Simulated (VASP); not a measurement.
Method: PBE GGA, VASP's PBE PAW potentials (set 64) (plane waves; VASP 6.6.1).

VASP ran on this input.

INCAR:
```
# general
SYSTEM   =  Ag
PREC     =  Accurate
ENCUT    =  520
LREAL    =  .FALSE.   # projection in real space or not
LASPH    =  .TRUE.   # aspherical one-centre terms

# electronic loop
EDIFF    =  1E-6   # SCF stop (eV)
NELM     =  100
ALGO     =  Normal   # blocked Davidson
LMAXMIX  =  4   # l cut-off of mixed one-centre charges

# smearing
ISMEAR   =  1   # Methfessel-Paxton
SIGMA    =  0.1   # width (eV)

# functional
GGA      =  PE   # PBE

# ions
ISIF     =  2   # forces and stress, cell fixed

# output
LWAVE    =  .FALSE.
LCHARG   =  .FALSE.
```

### POSCAR
```
Ag
1
    0.0000000000     1.9867440000     2.0858840000
    2.0617260000     0.0000000000     2.0858840000
    2.0617260000     1.9867440000     0.0000000000
Ag
1
Direct
  0.0000000000   0.0000000000   0.0000000000
```

**KPOINTS**
```
K-points
0
Gamma
 14 14 14
```

POTCAR, in this order: Ag (PBE.64 set). Program: vasp_std.

### Question
Estimate the energy per atom (σ→0), pressure, band gap (on the k-mesh).

### Answer

energy per atom (σ→0): -2.705 eV/atom
band gap (on the k-mesh): none (metal, semimetal or under 0.01 eV)
pressure: 4.34 GPa

**OSZICAR**
```
...
DAV:   5    -0.296047860106E+01   -0.53616E-05   -0.53617E-05  8499   0.727E-02    0.521E+00
DAV:   6    -0.271629967761E+01    0.24418E+00   -0.11462E+00  7866   0.117E+01    0.338E+00
DAV:   7    -0.270800704719E+01    0.82926E-02   -0.11052E-02  8292   0.116E+00    0.190E+00
DAV:   8    -0.270507240919E+01    0.29346E-02   -0.67534E-04  7932   0.255E-01    0.759E-02
DAV:   9    -0.270507912300E+01   -0.67138E-05   -0.63408E-06  8902   0.246E-02    0.142E-02
DAV:  10    -0.270508593994E+01   -0.68169E-05   -0.37464E-06  8367   0.244E-02    0.635E-03
DAV:  11    -0.270508548863E+01    0.45131E-06   -0.62440E-08  4040   0.275E-03
   1 F= -.27050855E+01 E0= -.27050343E+01  d E =-.153448E-03
```

The crystal is fcc Ag with its cell strained to face-centred orthorhombic (Fmmm). The cell was not relaxed at this level. The run is one of a series of settings (ENCUT = 520 against the base run), some of them coarse on purpose.
